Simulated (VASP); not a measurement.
LaAg, 2 atoms in the cell. It takes space group Pm-3m (No. 221, cubic). Conventional cell: a = 3.772 Å, b = 3.772 Å, c = 3.772 Å, α = 90.00°, β = 90.00°, γ = 90.00°. La (site symmetry m-3m) is surrounded by 8 Ag at 3.27 Å. Ag (site symmetry m-3m) is surrounded by 8 La at 3.27 Å. The cell comes from a database or a generator and needn't be the stable form of this composition.

```yaml
Program: VASP 6.6.1
Task: single point
Functional: PBE
Potentials_or_basis: VASP PAW PBE potentials, release 64 (La, Ag)
Cutoff: 520 eV
k_mesh: 6 × 6 × 6
Occupations: gaussian, width 0.1 eV
Spin: no spin polarisation
Dipole_correction: no
Further_INCAR_settings: ALGO = Fast; EDIFF = 1e-07; NBANDS = 18
```

Potentials or basis: VASP PAW PBE potentials, release 64 (La, Ag).

The run is started by

```sh
$ cat potpaw_PBE.64/La/POTCAR potpaw_PBE.64/Ag/POTCAR > POTCAR
$ mpirun -np 1 vasp_std > vasp.out
```

Hardware: 1 thread of Intel(R) Xeon(R) 6975P-C (Granite Rapids), on a shared host.

**Question.** Estimate the wall time of this run.

**Answer.** It took 32 s on 1 thread of Intel(R) Xeon(R) 6975P-C (Granite Rapids), on a shared host, peak memory 0.19 GiB. Counts: scf iterations 44, k points 20.
